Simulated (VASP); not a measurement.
Here is the system:

```yaml
crystal:
  lattice:
    - [1.82424, -3.28606, 0.00000]
    - [1.82424, 3.28606, 0.00000]
    - [0.00000, 0.00000, 6.55704]
  atoms:
    - { symbol: Hf, position: [0.00000, 0.00000, 0.00000] }
    - { symbol: S, position: [0.33107, 0.66893, 0.21461] }
    - { symbol: S, position: [0.66893, 0.33107, 0.78539] }
```

The numbers are results of PBE GGA, VASP's PBE PAW potentials (set 64) (plane waves; VASP), not measurements. Numerical set-up: 480 eV cut-off, 6×6×4 Γ-centred mesh, Gaussian smearing of 0.050 eV, potentials Hf_pv S.

Without a dispersion term in the relaxation, distances and binding between the weakly bound layers, chains or molecules are unreliable, and so is what depends on them.

### Question
Give the stress tensor in GPa (positive for a compressed cell).

### Answer

```
-0.77   0.00   0.00
 0.00  -4.55   0.00
 0.00   0.00   0.08
```
The pressure is its mean diagonal, -1.75 GPa.

The compound is HfS2 in the 1T layered structure. This cell was strained or had an atom moved on purpose. Symmetry was kept, so distortions that lower it aren't found.
